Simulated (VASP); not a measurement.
# RbBa3 (Fm-3m) in VASP: relaxation of cell and atoms with r2SCAN

Aim: the relaxation of cell and atoms of RbBa3 with r2SCAN.

Everything below comes from runs of VASP 6.6.1. Logs are shortened: lines on timing, memory, paths and dates and some standing lists are left out, and cuts for length are marked.

### Step 1. The cell of the first run

It takes space group Fm-3m (No. 225, cubic). Conventional cell: a = 10.680 Å, b = 10.680 Å, c = 10.680 Å, α = 90.00°, β = 90.00°, γ = 90.00°.

### Step 2. Relaxation of cell and atoms, r2SCAN

POSCAR reads:

```
RbBa3
1.0
    0.0000000000      5.3400000000      5.3400000000
    5.3400000000      0.0000000000      5.3400000000
    5.3400000000      5.3400000000      0.0000000000
Rb Ba
1 3
Direct
    0.0000000000      0.0000000000      0.0000000000
    0.5000000000      0.5000000000      0.5000000000
    0.2500000000      0.2500000000      0.2500000000
    0.7500000000      0.7500000000      0.7500000000
```

INCAR.step1 reads:

```
PREC = Accurate
ENCUT = 550
ISMEAR = 1
SIGMA = 0.1
LREAL = F
LASPH = T
NELM = 120
GGA = PE
ALGO = Normal
EDIFF = 1E-5
LWAVE = T
LCHARG = F
GGA_COMPAT = F
IBRION = 2
ISIF = 3
EDIFFG = -0.005
NELMIN = 4
NSW = 100
```

INCAR.step2 reads:

```
PREC = Accurate
ENCUT = 550
EDIFF = 1E-7
ISMEAR = 1
SIGMA = 0.1
LREAL = F
LASPH = T
NELM = 120
ALGO = Normal
ISIF = 3
LWAVE = F
LCHARG = F
METAGGA = R2SCAN
LMIXTAU = T
IBRION = 2
NSW = 80
EDIFFG = -0.03
ISTART = 1
GGA_COMPAT = F
NELMIN = 4
```

KPOINTS reads:

```
regular mesh
0
Gamma
  4 4 4
```

Potentials or basis: VASP PAW PBE potentials, release 64 (Rb_sv, Ba_sv).

The run is started by

```console
cat potpaw_PBE.64/Rb_sv/POTCAR potpaw_PBE.64/Ba_sv/POTCAR > POTCAR
cp INCAR.step1 INCAR
mpirun -np 1 vasp_std > vasp.out
cp INCAR.step2 INCAR
mpirun -np 1 vasp_std > vasp.out
```

OUTCAR:

```text
PREC = Accurate
   ENCUT = 550
   EDIFF = 1E-7
   ISMEAR = 1
   LREAL = F
   LASPH = T
   NELM = 120
   ISIF = 3
   METAGGA = R2SCAN
   IBRION = 2
   NSW = 80
   EDIFFG = -0.03
   ISTART = 1
   NELMIN = 4

 ion  position               nearest neighbor table
   1  0.000  0.000  0.000-   4 4.62   4 4.62   4 4.62   3 4.62   4 4.62   3 4.62   3 4.62   3 4.62

   2  0.500  0.500  0.500-   3 4.62   3 4.62   3 4.62   3 4.62   4 4.62   4 4.62   4 4.62   4 4.62

   3  0.250  0.250  0.250-   1 4.62   1 4.62   1 4.62   1 4.62   2 4.62   2 4.62   2 4.62   2 4.62

   4  0.750  0.750  0.750-   2 4.62   2 4.62   2 4.62   1 4.62   2 4.62   1 4.62   1 4.62   1 4.62

  LATTYP: Found a face centered cubic cell.
 ALAT       =    10.6800000000

  Lattice vectors:

 A1 = (   0.0000000000,   5.3400000000,   5.3400000000)
 A2 = (   5.3400000000,   0.0000000000,   5.3400000000)
 A3 = (   5.3400000000,   5.3400000000,   0.0000000000)

Analysis of symmetry for initial positions (statically):
=====================================================================
 Subroutine PRICEL returns:
 Original cell was already a primitive cell.

 Routine SETGRP: Setting up the symmetry group for a
 face centered cubic supercell.

 Subroutine GETGRP returns: Found 48 space group operations
 (whereof 48 operations were pure point group operations)
 out of a pool of 48 trial point group operations.

The static configuration has the point symmetry O_h .

Analysis of symmetry for dynamics (positions and initial velocities):
=====================================================================
 Subroutine PRICEL returns:
 Original cell was already a primitive cell.

 Routine SETGRP: Setting up the symmetry group for a
 face centered cubic supercell.

 Subroutine GETGRP returns: Found 48 space group operations
 (whereof 48 operations were pure point group operations)
 out of a pool of 48 trial point group operations.

The dynamic configuration has the point symmetry O_h .

 Subroutine INISYM returns: Found 48 space group operations
 (whereof 48 operations are pure point group operations),
 and found     1 'primitive' translations

----------------------------------------------------------------------------------------

                                     Primitive cell

[... 64 lines left out ...]
   ions per type =               1   3
   NGX,Y,Z   is equivalent  to a cutoff of  13.21, 13.21, 13.21 a.u.
   NGXF,Y,Z  is equivalent  to a cutoff of  26.42, 26.42, 26.42 a.u.
 SYSTEM =  unknown system
   PREC   = accura    normal or accurate (medium, high low for compatibility)
   ISTART =      1    job   : 0-new  1-cont  2-samecut
   ICHARG =      0    charge: 1-file 2-atom 10-const
   ISPIN  =      1    spin polarized calculation?
   LNONCOLLINEAR =      F non collinear calculations
   LSORBIT =      F    spin-orbit coupling
   LASPH  =      T    aspherical Exc in radial PAW
   ENCUT  =  550.0 eV  40.42 Ry    6.36 a.u.  14.44 14.44 14.44*2*pi/ulx,y,z
   NELM   =    120;   NELMIN=  4; NELMDL=  0     # of ELM steps
   EDIFF  = 0.1E-06   stopping-criterion for ELM
   LREAL  =      F    real-space projection
   EDIFFG = -.3E-01   stopping-criterion for IOM
   NSW    =     80    number of steps for IOM
   IBRION =      2    ionic relax: 0-MD 1-quasi-New 2-CG
   NFREE  =      1    steps in history (QN), initial steepest desc. (CG)
   ISIF   =      3    stress and relaxation
   ISYM   =      2    0-nonsym 1-usesym 2-fastsym
   POTIM  = 0.5000    time-step for ionic-motion
   TEBEG  =    0.0;   TEEND  =   0.0 temperature during run
   PSTRESS=    0.0 pullay stress
   NELECT =      39.0000    total number of electrons
   NUPDOWN=      -1.0000    fix difference up-down
   EMIN   =  10.00;   EMAX   =-10.00  energy-range for DOS
   EFERMI =   0.00;   METHOD = LEGACY
   ISMEAR =     1;   SIGMA  =   0.10  broadening in eV -4-tet -1-fermi 0-gaus
   EFERMI_NEDOS =   21; number of points for ismear=-14 and -15
   IALGO  =     38    algorithm
   IMIX   =      4    mixing-type and parameters
     AMIX     =   0.40;   BMIX     =  1.00
     AMIX_MAG =   1.60;   BMIX_MAG =  1.00
  volume/ion in A,a.u.               =      76.14       513.80
  Fermi-wavevector in a.u.,A,eV,Ry     =   0.825173  1.559351  9.264354  0.680911
  Thomas-Fermi vector in A             =   1.936986
   LORBIT       =      0    0 simple, 1 ext, 2 COOP (PROOUT), +10 PAW based schemes
   METAGGA = R2SCAN    functional components
   LHFCALC =     F    Hartree Fock is set to
   AEXX    =    0.0000 exact exchange contribution
   IVDW    =     0    specifies the selected vdW correction
   LEPSILON=     F    determine dielectric tensor
   LRPA    =     F    only Hartree local field effects (RPA)
 conjugate gradient relaxation of ions
 non-spin polarized calculation
 Methfessel and Paxton  Order N= 1 SIGMA  =   0.10
  energy-cutoff  :      550.00
  volume of cell :      304.55
 maximum number of plane-waves:      8964
 NGX is ok and might be reduce to    60
   NGX = 29   NGY = 29   NGZ = 29

--------------------------------------- Ionic step        1  -------------------------------------------

 number of electron      39.0000002 magnetization

 Free energy of the ion-electron system (eV)
  ---------------------------------------------------
  ext. energy  EPLUGINS =         0.00000000
  ---------------------------------------------------
  free energy    TOTEN  =       -92.63457390 eV

  energy without entropy =      -92.63062351  energy(sigma->0) =      -92.63325710

------------------------ aborting loop because EDIFF is reached ----------------------------------------

  FORCE on cell =-STRESS in cart. coord.  units (eV):
  Direction    XX          YY          ZZ          XY          YZ          ZX
  --------------------------------------------------------------------------------------
  -------------------------------------------------------------------------------------
  Total       -0.4240455     -0.4240455     -0.4240455      0.0000000     -0.0000000      0.0000000
  in kB       -2.2308445     -2.2308445     -2.2308445      0.0000000     -0.0000000      0.0000000
  external PRESSURE =      -2.2308445 kB  Pullay stress =       0.0000000 kB
[... 63 lines left out ...]
--------------------------------------- Ionic step        3  -------------------------------------------

 number of electron      38.9999999 magnetization

 Free energy of the ion-electron system (eV)
  ---------------------------------------------------
  ext. energy  EPLUGINS =         0.00000000
  ---------------------------------------------------
  free energy    TOTEN  =       -92.64120654 eV

  energy without entropy =      -92.63312783  energy(sigma->0) =      -92.63851364

 E-fermi :   1.0082     XC(G=0):  -7.1173

 val. band max:        0.9704349378   @ k =   0.2500   0.2500   0.0000
 cond. band min:       1.0352054824   @ k =   0.2500   0.0000   0.0000
 fundamental gap:      0.0647705445
 Fermi energy:         1.0081913235

 k-point     1 :       0.0000    0.0000    0.0000
  band No.  band energies     occupation
      1     -29.3888      2.00000
      2     -29.3824      2.00000
      3     -29.2569      2.00000
      4     -28.0631      2.00000
      5     -14.1299      2.00000
      6     -14.1299      2.00000
[... 228 lines left out ...]
  FREE ENERGIE OF THE ION-ELECTRON SYSTEM (eV)
  ---------------------------------------------------
  free  energy   TOTEN  =       -92.6412065408 eV

  energy  without entropy=      -92.6331278298  energy(sigma->0) =      -92.63851364

 reached required accuracy - stopping structural energy minimisation
```

Run time: 16 min. Hardware: 1 thread of AMD EPYC 9R45 (Zen 5), shared host; peak memory 0.58 GiB.

Results:

| Property | Result |
| --- | --- |
| Free energy | -92.6412 eV |
| Relaxed volume | 73.11 Å³/atom |
| Relaxed cell | a = 7.450 Å, b = 7.450 Å, c = 7.450 Å, α = 60.00°, β = 60.00°, γ = 60.00° |
| Space group after relaxing (to 0.1 Å) | Fm-3m (No. 225) |
| Energy gained by relaxing | 1.7 meV/atom |
| Ionic steps | 3 |
| Pressure after relaxing | 0.0 GPa |
| Band gap on the k mesh | zero (an odd number of electrons rules out a gap without spin polarisation) |

The path:
| step | energy change (eV) | largest force (eV/Å) | pressure (GPa) | volume (Å³) |
| --- | --- | --- | --- | --- |
| 1 | 0.0000 | 0.0000 | -0.22 | 304.55 |
| 2 | -0.0049 | 0.0000 | -0.12 | 299.90 |
| 3 | -0.0066 | 0.0000 | 0.05 | 292.42 |

Final structure:
```xyz
4
Lattice="0.0000 5.2682 5.2682 5.2682 0.0000 5.2682 5.2682 5.2682 0.0000" Properties=species:S:1:pos:R:3 pbc="T T T"
Rb    0.0000    0.0000    0.0000
Ba    5.2682    5.2682    5.2682
Ba    2.6341    2.6341    2.6341
Ba    7.9022    7.9022    7.9022
```

Caveat: the PAW data sets were made with another functional, which shifts forces and pressure a little; spin-orbit coupling is left out, which moves the levels of the heavy elements.

The gap in the log of VASP goes by the Fermi energy; the results here count the filled bands.